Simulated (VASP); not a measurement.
Berry-phase polarisation of Li₄MoO₅ (space group I4) along the straight path from the relaxed polar cell (λ = 0) to a centric reference (λ = 1) at fixed lattice, branches joined by the smallest step.

Input:

```
CELL_PARAMETERS angstrom
     -3.23351     3.23351     2.09596
      3.23351    -3.23351     2.09596
      3.23351     3.23351    -2.09596
ATOMIC_POSITIONS crystal
  Li 0.81451 0.60037 0.41110
  Li 0.60037 0.18927 0.78586
  Li 0.18927 0.40341 0.58890
  Li 0.40341 0.81451 0.21414
  Mo 0.04947 0.04947 0.00000
  O  0.25948 0.07407 0.36329
  O  0.07407 0.71077 0.81458
  O  0.71077 0.89619 0.63671
  O  0.89619 0.25948 0.18542
  O  0.48408 0.48408 0.00000
```

These are PBEsol GGA, VASP's PBE PAW potentials (set 64) (plane waves; VASP 6.6.1) values and carry that method's errors. Numerical set-up: 520 eV cut-off, 7×7×7 Γ-centred mesh, Gaussian smearing of 0.010 eV, potentials Li_sv Mo_sv O.

Give the spontaneous polarisation, the depth of the well and the path between.

The polarisation is 42.0 μC/cm² against this reference, and the centric cell lies 292 meV per cell above the polar one, an upper bound to the barrier of uniform switching.
| λ | polarisation (C/m²) | E − E(polar) (meV/cell) |
|---|---|---|
| 0.00 | 0.420 | 0.0 |
| 0.15 | 0.369 | 19.4 |
| 0.30 | 0.315 | 68.7 |
| 0.50 | 0.235 | 155.5 |
| 0.70 | 0.147 | 236.9 |
| 0.85 | 0.075 | 277.9 |
| 1.00 | 0.000 | 292.4 |

The structure comes from a computed database's Li4MoO5 entry (I4); how it stands against other phases isn't given here. It was relaxed first.
